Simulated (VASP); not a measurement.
A cell of ZrO2 (fluorite) near equilibrium:

```yaml
crystal:
  lattice:
    - [0.00000, 2.55920, 2.55920]
    - [2.55920, 0.00000, 2.55920]
    - [2.55920, 2.55920, 0.00000]
  atoms:
    - { symbol: Zr, position: [0.00000, 0.00000, 0.00000] }
    - { symbol: O, position: [0.25000, 0.25000, 0.25000] }
    - { symbol: O, position: [0.75000, 0.75000, 0.75000] }
```

These are PBE GGA, VASP's PBE PAW potentials (set 64) (plane waves; VASP) values and carry that method's errors.

| run | ΔE (meV/atom) | σxx | σyy | σzz | largest shear component, with its sign (GPa) | largest force (eV/Å) | gap (eV) |
|---|---|---|---|---|---|---|---|
| as it is | 0.0 | -0.28 | -0.28 | -0.28 | 0.00 | 0.000 | 3.31 |
| after one change | 4.1 | 0.05 | -0.16 | -0.16 | -1.46 | 0.497 | 3.31 |
Stress is in GPa, positive when the cell is compressed; gaps are those on the k-mesh, and 0.00 means metallic.

Which change was made?
A) atom 3 (O) moved by -0.050 Å along x
B) uniaxial strain of +2.0 % along y
C) biaxial strain of +1.0 % in the xy plane
D) atom 2 (O) moved by -0.200 Å along x

A, atom 3 (O) moved by -0.050 Å along x

The compound is ZrO2 in the fluorite structure, the high-temperature cubic form, which is unstable at 0 K; the monoclinic form is the stable one.
